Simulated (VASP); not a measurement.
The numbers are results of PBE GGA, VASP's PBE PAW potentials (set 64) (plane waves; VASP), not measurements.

VASP ran on this input.

**KPOINTS**
```
Regular mesh
0
Gamma
  5 5 5
0 0 0
```

**POSCAR**
```
V3Si
4.6134050
  1.0000000000   0.0000000000   0.0000000000
  0.0000000000   1.0000000000   0.0000000000
  0.0000000000   0.0000000000   1.0000000000
V Si
6 2
Cart
  0.2500000000   0.0000000000   0.5000000000
  0.7500000000   0.0000000000   0.5000000000
  0.5000000000   0.7500000000   0.0000000000
  0.5000000000   0.2500000000   0.0000000000
  0.0000000000   0.5000000000   0.7500000000
  0.0000000000   0.5000000000   0.2500000000
  0.0000000000   0.0000000000   0.0000000000
  0.5000000000   0.5000000000   0.5000000000
```

### INCAR
```
ALGO = Normal
EDIFF = 1E-6
ENCUT = 300
GGA = PE
ISIF = 2
ISMEAR = -1
ISPIN = 2
LASPH = T
LCHARG = F
LMAXMIX = 4
LORBIT = 11
LREAL = F
LWAVE = F
NELM = 100
PREC = Accurate
SIGMA = 0.1
SYSTEM = V3Si
```

POTCAR, in this order: V_sv Si (PBE.64 set). Program: vasp_std. The INCAR's line for the spin-polarised start is left out here.

At this cut-off the stress carries a Pulay error, which pulls relaxed volumes low. The run has a spin-polarised start.

Problem. Estimate the energy per atom (σ→0), cell moment, pressure, band gap (on the k-mesh).

Solution. 
The energy per atom (σ→0) comes out as -8.540 eV/atom, the cell moment is 0.00 μB and the band gap (on the k-mesh) comes out as none (metal, semimetal or under 0.01 eV). The pressure is 12.43 GPa.

File OSZICAR:
```
...
DAV:   9    -0.684941669790E+02    0.21636E-01   -0.83647E-02  2593   0.119E+00    0.780E-01
DAV:  10    -0.684950855305E+02   -0.91855E-03   -0.93465E-03  2783   0.491E-01    0.333E-01
DAV:  11    -0.684953747725E+02   -0.28924E-03   -0.80978E-04  2892   0.151E-01    0.176E-01
DAV:  12    -0.684954827266E+02   -0.10795E-03   -0.14810E-04  2830   0.530E-02    0.523E-02
DAV:  13    -0.684954927406E+02   -0.10014E-04   -0.39303E-05  2514   0.274E-02    0.201E-02
DAV:  14    -0.684954899973E+02    0.27433E-05   -0.52853E-06  2476   0.127E-02    0.627E-03
DAV:  15    -0.684954890523E+02    0.94494E-06   -0.64738E-07  1458   0.498E-03
   1 F= -.68495489E+02 E0= -.68319523E+02  d E =-.351931E+00  mag=     0.0018
```

The structure comes from a computed database's V3Si entry; how it stands against other phases isn't given here. The cell was scaled and not relaxed at this level: it is compressed, hence the large positive pressure.
